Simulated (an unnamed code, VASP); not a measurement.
## Cross-check of ReS2 between VASP and the unnamed code

Aim: how closely do two programs agree when they are given the same cell, functional and k mesh? The cell is taken from a series of runs on this material, whose earlier steps may have relaxed, scaled, displaced or heated it; both programs get it as it stands.

Calculated with the unnamed code; plane waves, with VASP 6.6.1 beside it; PBEsol.

## 1. The structure

The cell holds 3 atoms: 1 Re and 2 S. Cell: a = 3.002 Å, b = 3.002 Å, c = 30.000 Å, α = 90.0°, β = 90.0°, γ = 120.0°. Vacuum lies along c.

Structure file:

```xyz
3
Lattice="3.0024 0.0000 0.0000 -1.5012 2.6001 0.0000 0.0000 0.0000 30.0000" Properties=species:S:1:pos:R:3
Re    0.0000    1.7334   10.0000
S     1.5012    0.8667   11.6656
S     1.5012    0.8667    8.3344
```

## 2. VASP: zone-centre phonons, PBEsol

Second derivatives magnify differences that forces hide, and they need a tight electronic threshold.

Lines of VASP's logs that name or quote its potential files are left out.

INCAR reads:

```
SYSTEM = ReS2
PREC = Accurate
ENCUT = 600
EDIFF = 1E-08
NELM = 120
ISMEAR = 1
SIGMA = 0.2
LREAL = .FALSE.
ALGO = Normal
GGA = PS
NBANDS = 15
LASPH = .TRUE.
LORBIT = 11
LWAVE = .FALSE.
LCHARG = .FALSE.
ISIF = 2
IBRION = 8
GGA_COMPAT = .FALSE.
NELMDL = -8
KPAR = 2
```

POSCAR reads:

```
ReS2
1.0
    3.0023789266      0.0000000000      0.0000000000
   -1.5011894633      2.6001364222      0.0000000000
    0.0000000000      0.0000000000     30.0000000000
Re S
1 2
Direct
    0.3333333333      0.6666666667      0.3333333333
    0.6666666666      0.3333333334      0.3888524245
    0.6666666666      0.3333333334      0.2778142420
```

KPOINTS reads:

```
Automatic mesh
0
Gamma
18 18 1
0 0 0
```

The projector-augmented-wave data sets are Re and S (PBE family, release 64).

Run with:

```sh
> mpirun -np 2 vasp_std
```

Numbers of over 12 decimals in the logs are rounded to 6 here.

The program printed:

```text
[banner, memory and clock lines left out]
running    2 mpi-ranks, on    1 nodes
 distrk:  each k-point on    1 cores,    2 groups
 distr:  one band on    1 cores,    1 groups

 POSCAR found type information on POSCAR ReS
 POSCAR found :  2 types and       3 ions
|                                                                             |
|               ----> ADVICE to this user running VASP <----                  |
|                                                                             |
|     You enforced a specific xc type in the INCAR file but a different       |
|     [... a line on the potential file left out ...]
|     I HOPE YOU KNOW WHAT YOU ARE DOING!                                     |
|                                                                             |

 LDA part: xc-table for (Slater+PW92), standard interpolation
 POSCAR, INCAR and KPOINTS ok, starting setup
 FFT: planning ... GRIDC
 FFT: planning ... GRID_SOFT
 FFT: planning ... GRID
 WAVECAR not read
 entering main loop
       N       E                     dE             d eps       ncg     rms          rms(c)
DAV:   1     0.126375043475E+03    0.12638E+03   -0.68814E+03  1657   0.102E+03
DAV:   2    -0.981866020416E+01   -0.13619E+03   -0.12537E+03  1902   0.196E+02
DAV:   3    -0.239491486960E+02   -0.14130E+02   -0.13826E+02  1911   0.820E+01
DAV:   4    -0.243036842044E+02   -0.35454E+00   -0.34751E+00  1727   0.124E+01
DAV:   5    -0.243212294566E+02   -0.17545E-01   -0.17487E-01  1696   0.287E+00
DAV:   6    -0.243219489390E+02   -0.71948E-03   -0.72537E-03  1734   0.668E-01
DAV:   7    -0.243219835592E+02   -0.34620E-04   -0.34629E-04  1718   0.153E-01
DAV:   8    -0.243219850616E+02   -0.15024E-05   -0.15026E-05  1800   0.220E-02    0.383E+01
DAV:   9    -0.234297213337E+02    0.89226E+00   -0.49570E+00  1924   0.627E+01    0.135E+01
DAV:  10    -0.234947164516E+02   -0.64995E-01   -0.48972E+00  1886   0.524E+01    0.113E+01
DAV:  11    -0.230287025773E+02    0.46601E+00   -0.10114E+00  1832   0.292E+01    0.117E+00
DAV:  12    -0.230368547785E+02   -0.81522E-02   -0.11014E-01  2040   0.467E+00    0.825E-01
DAV:  13    -0.230315207426E+02    0.53340E-02   -0.15889E-02  1820   0.315E+00    0.197E-01
DAV:  14    -0.230314717520E+02    0.48991E-04   -0.11186E-03  1819   0.256E-01    0.725E-02
[...]
DAV:  26    -0.230314780662E+02   -0.62470E-06   -0.10055E-08  1197   0.161E-03    0.325E-04
DAV:  27    -0.230314781709E+02   -0.10473E-06   -0.89321E-10  1045   0.345E-04    0.221E-04
DAV:  28    -0.230314784067E+02   -0.23581E-06   -0.26910E-09  1164   0.642E-04    0.614E-05
DAV:  29    -0.230314785188E+02   -0.11210E-06   -0.11488E-09  1073   0.306E-04    0.725E-05
DAV:  30    -0.230314785493E+02   -0.30478E-07    0.11598E-10  1115   0.367E-04    0.121E-04
DAV:  31    -0.230314785597E+02   -0.10429E-07    0.41221E-10  1052   0.192E-04    0.249E-05
DAV:  32    -0.230314785715E+02   -0.11767E-07    0.40221E-10  1024   0.287E-04    0.426E-05
DAV:  33    -0.230314785721E+02   -0.58071E-09    0.51305E-10  1164   0.114E-04
   1 F= -.23031479E+02 E0= -.23031717E+02  d E =0.713872E-03
 Linear response reoptimize wavefunctions to high precision
DAV:   1    -0.230314785722E+02   -0.15143E-09    0.52170E-10  1054   0.191E-04
DAV:   2    -0.230314785722E+02   -0.12733E-10    0.54082E-10  1101   0.814E-05
 Linear response DOF=           4
 Linear response progress:
  Degree of freedom:   1/  4
       N       E                     dE             d eps       ncg     rms          rms(c)
RMM:   1    -0.795845903179E-01   -0.79585E-01   -0.75959E+00  4932   0.177E+02
RMM:   2    -0.148868556695E+00   -0.69284E-01   -0.79357E-02 10752   0.252E+00    0.201E-01
RMM:   3    -0.148987739849E+00   -0.11918E-03   -0.22991E-03 11331   0.309E-01    0.125E-01
RMM:   4    -0.148820037854E+00    0.16770E-03   -0.83773E-04 11299   0.254E-01    0.162E-02
RMM:   5    -0.148839841609E+00   -0.19804E-04   -0.41845E-05 11828   0.467E-02    0.101E-02
RMM:   6    -0.148859610735E+00   -0.19769E-04   -0.87032E-06 11126   0.349E-02    0.107E-03
RMM:   7    -0.148857330283E+00    0.22805E-05   -0.89218E-07 12323   0.550E-03    0.554E-04
RMM:   8    -0.148855095091E+00    0.22352E-05   -0.10512E-07 12162   0.128E-03    0.272E-04
RMM:   9    -0.148853932767E+00    0.11623E-05   -0.21336E-08 11460   0.593E-04    0.944E-05
RMM:  10    -0.148854081488E+00   -0.14872E-06    0.32143E-08 12478   0.253E-04    0.361E-05
RMM:  11    -0.148854007961E+00    0.73527E-07    0.82875E-08 12467   0.117E-04    0.105E-05
RMM:  12    -0.148854028923E+00   -0.20962E-07   -0.20336E-08 12383   0.850E-05    0.309E-06
RMM:  13    -0.148854028893E+00    0.30049E-10    0.39342E-09 12687   0.734E-05    0.826E-07
 first order change of Fermi-energy  -0.15603E-03
 force on displaced ion       1 direction 1 : -18.003  -0.002   0.000
 Linear response progress:
  Degree of freedom:   2/  4
       N       E                     dE             d eps       ncg     rms          rms(c)
RMM:   1    -0.143744739649E+00   -0.14374E+00   -0.71465E+00  1132   0.164E+02
RMM:   2    -0.211629342653E+00   -0.67885E-01   -0.71121E-02  2254   0.294E+00    0.232E-01
RMM:   3    -0.212897009773E+00   -0.12677E-02   -0.69985E-03  2478   0.476E-01    0.151E-01
RMM:   4    -0.212743530298E+00    0.15348E-03   -0.60930E-04  2519   0.192E-01    0.109E-01
RMM:   5    -0.212991073474E+00   -0.24754E-03   -0.20502E-04  2657   0.116E-01    0.298E-02
RMM:   6    -0.213084283700E+00   -0.93210E-04   -0.22847E-05  2672   0.284E-02    0.987E-03
RMM:   7    -0.213101362052E+00   -0.17078E-04    0.96877E-06  2630   0.186E-02    0.346E-03
RMM:   8    -0.213104945134E+00   -0.35831E-05   -0.14001E-06  2756   0.415E-03    0.314E-03
RMM:   9    -0.213102361327E+00    0.25838E-05    0.45586E-06  2632   0.274E-03    0.757E-04
RMM:  10    -0.213103274514E+00   -0.91319E-06   -0.23290E-08  2502   0.108E-03    0.268E-04
RMM:  11    -0.213103452965E+00   -0.17845E-06   -0.19609E-07  2582   0.500E-04    0.171E-04
RMM:  12    -0.213102997065E+00    0.45590E-06   -0.14197E-07  2809   0.687E-04    0.271E-04
RMM:  13    -0.213102921508E+00    0.75557E-07   -0.11960E-06  2794   0.392E-04    0.247E-04
RMM:  14    -0.213103053797E+00   -0.13229E-06   -0.27438E-07  2820   0.299E-04    0.317E-05
[...]
RMM:  21    -0.213102992041E+00    0.95280E-08    0.11711E-07  2760   0.850E-05    0.100E-06
RMM:  22    -0.213102986047E+00    0.59938E-08    0.13771E-07  2618   0.840E-05    0.765E-07
RMM:  23    -0.213103015203E+00   -0.29157E-07   -0.98378E-08  2414   0.834E-05    0.260E-07
RMM:  24    -0.213102989266E+00    0.25938E-07    0.12764E-07  2155   0.832E-05    0.269E-07
RMM:  25    -0.213102985991E+00    0.32744E-08    0.15307E-07  2047   0.830E-05    0.209E-07
RMM:  26    -0.213103008055E+00   -0.22063E-07   -0.12421E-07  2017   0.830E-05    0.227E-07
RMM:  27    -0.213102984714E+00    0.23341E-07    0.79574E-08  2079   0.828E-05    0.267E-07
RMM:  28    -0.213102990015E+00   -0.53012E-08    0.49451E-08  1985   0.828E-05    0.261E-07
 first order change of Fermi-energy  -0.83472E-05
 force on displaced ion       1 direction 3 :   0.000  -0.000 -10.871
 Linear response progress:
  Degree of freedom:   3/  4
       N       E                     dE             d eps       ncg     rms          rms(c)
RMM:   1    -0.888854463416E-01   -0.88885E-01   -0.29364E-02  7664   0.683E+00
RMM:   2    -0.857891521250E-01    0.30963E-02   -0.16655E-02  8876   0.176E+00    0.166E-01
RMM:   3    -0.865757389630E-01   -0.78659E-03   -0.70141E-03 10594   0.511E-01    0.866E-02
RMM:   4    -0.868290914460E-01   -0.25335E-03   -0.23993E-04  9573   0.144E-01    0.461E-02
RMM:   5    -0.871495935141E-01   -0.32050E-03   -0.68765E-05  9520   0.643E-02    0.911E-03
RMM:   6    -0.871279782769E-01    0.21615E-04   -0.88835E-06 10311   0.209E-02    0.757E-03
RMM:   7    -0.870726284222E-01    0.55350E-04   -0.22104E-06  9851   0.112E-02    0.130E-03
RMM:   8    -0.870689301807E-01    0.36982E-05   -0.27691E-07 10937   0.363E-03    0.727E-04
RMM:   9    -0.870702305358E-01   -0.13004E-05   -0.17222E-07 10600   0.113E-03    0.522E-04
RMM:  10    -0.870755862754E-01   -0.53557E-05   -0.20619E-07  9652   0.923E-04    0.619E-05
RMM:  11    -0.870759487661E-01   -0.36249E-06    0.76054E-08 11195   0.347E-04    0.527E-05
RMM:  12    -0.870752969730E-01    0.65179E-06   -0.75772E-09 10091   0.190E-04    0.124E-05
RMM:  13    -0.870751775591E-01    0.11941E-06    0.11188E-08 11457   0.105E-04    0.502E-06
RMM:  14    -0.870752299492E-01   -0.52390E-07   -0.38444E-08 10836   0.824E-05    0.192E-06
RMM:  15    -0.870752278990E-01    0.20502E-08    0.87300E-10 11753   0.732E-05    0.910E-07
 first order change of Fermi-energy   0.90313E-04
 force on displaced ion       2 direction 1 :  -8.503  -0.000  -0.000
 Linear response progress:
  Degree of freedom:   4/  4
       N       E                     dE             d eps       ncg     rms          rms(c)
RMM:   1    -0.156068862194E+00   -0.15607E+00    0.40275E-03  1318   0.190E+01
RMM:   2    -0.162895929654E+00   -0.68271E-02   -0.35465E-02  2359   0.245E+00    0.491E-01
RMM:   3    -0.164019243263E+00   -0.11233E-02   -0.10942E-02  2303   0.767E-01    0.429E-01
RMM:   4    -0.164289017447E+00   -0.26977E-03   -0.71057E-04  2335   0.245E-01    0.200E-01
RMM:   5    -0.164676176529E+00   -0.38716E-03   -0.17001E-04  2044   0.159E-01    0.380E-02
RMM:   6    -0.164505045027E+00    0.17113E-03   -0.41996E-05  2122   0.693E-02    0.131E-02
RMM:   7    -0.164406061009E+00    0.98984E-04   -0.22447E-05  2341   0.339E-02    0.514E-03
RMM:   8    -0.164414315719E+00   -0.82547E-05   -0.43095E-07  2477   0.104E-02    0.230E-03
RMM:   9    -0.164427307637E+00   -0.12992E-04    0.10890E-06  2273   0.501E-03    0.126E-03
RMM:  10    -0.164436763209E+00   -0.94556E-05    0.30987E-07  2291   0.337E-03    0.168E-03
RMM:  11    -0.164435805698E+00    0.95751E-06    0.51114E-07  2333   0.150E-03    0.316E-04
RMM:  12    -0.164434714363E+00    0.10913E-05    0.91463E-08  2489   0.647E-04    0.179E-04
RMM:  13    -0.164435468975E+00   -0.75461E-06    0.79670E-08  2312   0.736E-04    0.182E-04
RMM:  14    -0.164436095220E+00   -0.62625E-06    0.67016E-08  2281   0.385E-04    0.585E-05
RMM:  15    -0.164437089386E+00   -0.99417E-06    0.60092E-09  2706   0.356E-04    0.498E-05
RMM:  16    -0.164437318475E+00   -0.22909E-06    0.21843E-07  2664   0.186E-04    0.178E-05
RMM:  17    -0.164437322708E+00   -0.42329E-08   -0.19584E-08  2468   0.137E-04    0.201E-05
 first order change of Fermi-energy  -0.63391E+00
 force on displaced ion       2 direction 3 :   0.000  -0.000 -11.632
 Linear response finished
```

OUTCAR, selected parts (step 2):

```text
ion  position               nearest neighbor table
   1  0.333  0.667  0.333-   2 2.40   2 2.40   2 2.40   3 2.40   3 2.40   3 2.40
   2  0.667  0.333  0.389-   1 2.40   1 2.40   1 2.40
   3  0.667  0.333  0.278-   1 2.40   1 2.40   1 2.40

  LATTYP: Found a hexagonal cell.
 ALAT       =     3.0023789266
 C/A-ratio  =     9.9920765278

 Subroutine GETGRP returns: Found 12 space group operations
 (whereof  6 operations were pure point group operations)

The static configuration has the point symmetry C_3v.
 The point group associated with its full space group is D_3h.

 Found     37 irreducible k-points:

   k-points           NKPTS =     37   k-points in BZ     NKDIM =     37   number of bands    NBANDS=     15

   dimension x,y,z NGX =    24 NGY =   24 NGZ =  240
   dimension x,y,z NGXF=    48 NGYF=   48 NGZF=  480

   ENCUT  =  600.0 eV  44.10 Ry    6.64 a.u.   6.00  6.00 59.92*2*pi/ulx,y,z

   NELECT =      19.0000    total number of electrons

 k-points in reciprocal lattice and weights: Automatic mesh
   0.00000000  0.00000000  0.00000000       0.003
   0.05555556  0.00000000  0.00000000       0.019
   0.11111111  0.00000000  0.00000000       0.019
   0.16666667 -0.00000000  0.00000000       0.019
   0.22222222 -0.00000000  0.00000000       0.019
   0.27777778 -0.00000000  0.00000000       0.019
   0.33333333 -0.00000000  0.00000000       0.019
   0.38888889 -0.00000000  0.00000000       0.019
   0.44444444 -0.00000000  0.00000000       0.019
[...]
0.33333333  0.27777778  0.00000000       0.037
   0.33333333  0.33333333  0.00000000       0.006

 average (electrostatic) potential at core
       1 -50.3694       2 -94.9771       3 -94.9771

  Total        0.2215292      0.2215292      0.2463558     -0.0000000      0.0000000      0.0000000
  in kB        1.5155092      1.5155092      1.6853517     -0.0000000      0.0000000      0.0000000
  external PRESSURE =       1.5721234 kB  Pullay stress =       0.0000000 kB

  energy-cutoff  :      600.00
  volume of cell :      234.20
      direct lattice vectors                 reciprocal lattice vectors
     3.002378927  0.000000000  0.000000000     0.333069218  0.192297602  0.000000000
    -1.501189463  2.600136422  0.000000000     0.000000000  0.384595205  0.000000000
     0.000000000  0.000000000 30.000000000     0.000000000  0.000000000  0.033333333

 POSITION                                       TOTAL-FORCE (eV/Angst)
 -----------------------------------------------------------------------------------
     -0.00000      1.73342     10.00000        -0.000000     -0.000000      0.000000
      1.50119      0.86671     11.66557         0.000000      0.000000      0.076862
      1.50119      0.86671      8.33443         0.000000      0.000000     -0.076862
 -----------------------------------------------------------------------------------
    total drift:                                0.000000     -0.000000      0.000003

 Eigenvectors and eigenvalues of the dynamical matrix
 ----------------------------------------------------

   1 f  =   11.658171 THz    73.250446 2PiTHz  388.874710 cm-1    48.214297 meV
             X         Y         Z           dx          dy          dz
     -0.000000  1.733424 10.000000    -0.000000    0.000000   -0.000000
      1.501189  0.866712 11.665573     0.000000   -0.000000   -0.707107
      1.501189  0.866712  8.334427     0.000000   -0.000000    0.707107

   2 f  =    9.605128 THz    60.350802 2PiTHz  320.392597 cm-1    39.723601 meV
             X         Y         Z           dx          dy          dz
     -0.000000  1.733424 10.000000    -0.506086   -0.000002    0.000000
      1.501189  0.866712 11.665573     0.609868    0.000003   -0.000000
      1.501189  0.866712  8.334427     0.609868    0.000003   -0.000000

   3 f  =    9.605128 THz    60.350802 2PiTHz  320.392597 cm-1    39.723601 meV
             X         Y         Z           dx          dy          dz
     -0.000000  1.733424 10.000000     0.000002   -0.506086   -0.000000
      1.501189  0.866712 11.665573    -0.000003    0.609868    0.000000
      1.501189  0.866712  8.334427    -0.000003    0.609868    0.000000

   4 f  =    7.809138 THz    49.066261 2PiTHz  260.484806 cm-1    32.295985 meV
             X         Y         Z           dx          dy          dz
     -0.000000  1.733424 10.000000    -0.000000    0.000000    0.000000
      1.501189  0.866712 11.665573    -0.707107    0.000000   -0.000000
      1.501189  0.866712  8.334427     0.707107   -0.000000   -0.000000

   5 f  =    7.809138 THz    49.066261 2PiTHz  260.484806 cm-1    32.295985 meV
             X         Y         Z           dx          dy          dz
     -0.000000  1.733424 10.000000     0.000000   -0.000000   -0.000000
      1.501189  0.866712 11.665573    -0.000000   -0.707107    0.000000
      1.501189  0.866712  8.334427     0.000000    0.707107    0.000000

   6 f  =    7.461533 THz    46.882194 2PiTHz  248.889949 cm-1    30.858407 meV
             X         Y         Z           dx          dy          dz
     -0.000000  1.733424 10.000000     0.000000   -0.000000    0.506244
      1.501189  0.866712 11.665573     0.000000   -0.000000   -0.609802
      1.501189  0.866712  8.334427    -0.000000    0.000000   -0.609802

   7 f/i=    0.000632 THz     0.003968 2PiTHz    0.021066 cm-1     0.002612 meV
             X         Y         Z           dx          dy          dz
     -0.000000  1.733424 10.000000    -0.319504    0.801121    0.000000
      1.501189  0.866712 11.665573    -0.132567    0.332397    0.000000
      1.501189  0.866712  8.334427    -0.132567    0.332397    0.000000

   8 f/i=    0.000632 THz     0.003968 2PiTHz    0.021066 cm-1     0.002612 meV
             X         Y         Z           dx          dy          dz
     -0.000000  1.733424 10.000000     0.801121    0.319504    0.000000
      1.501189  0.866712 11.665573     0.332397    0.132567    0.000000
      1.501189  0.866712  8.334427     0.332397    0.132567    0.000000

   9 f/i=    0.000878 THz     0.005518 2PiTHz    0.029294 cm-1     0.003632 meV
             X         Y         Z           dx          dy          dz
     -0.000000  1.733424 10.000000     0.000000    0.000000   -0.862390
      1.501189  0.866712 11.665573     0.000000    0.000000   -0.357969
      1.501189  0.866712  8.334427     0.000000    0.000000   -0.357969

 ELASTIC MODULI CONTR FROM IONIC RELAXATION (kBar)
 Direction    XX          YY          ZZ          XY          YZ          ZX
 --------------------------------------------------------------------------------
 XX        -177.2369   -134.9214   -324.5223     -0.0000      0.0000      0.0000
 YY        -134.9214   -177.2369   -324.5223      0.0000     -0.0000      0.0000
 ZZ        -324.5223   -324.5223   -674.7519      0.0000     -0.0000      0.0000
 XY          -0.0000      0.0000      0.0000    -21.1578     -0.0000      0.0000
 YZ          -0.0000     -0.0000     -0.0000     -0.0000   -295.7466     -0.0000
 ZX           0.0000      0.0000      0.0000      0.0000     -0.0000   -280.1635
 --------------------------------------------------------------------------------
```

This run has no spin polarisation, so a moment on Re, if there is one, isn't seen. Its electron count is odd, so without a moment it is a metal by construction. Energies printed during the response cycles are not total energies of the cell. The data set Re keeps the semicore shell frozen, which is cheaper and a little less accurate.

(Part 1 of 2 ends here.)

[Lines on the potential files, build, host, timing and source positions are cut from VASP's logs without a mark.]

[Logs are printed without paths, hosts, clocks, repeated set-up lines and the standing remarks that a program may print on its own settings, such as how far it seeks lower states.]

[Hosts, paths, dates, database ids (printed as entryN), source tags and the programs' standing remarks are cut or masked in the printed files.]

[VASP runs that did not converge can be left out without a line of their own.]
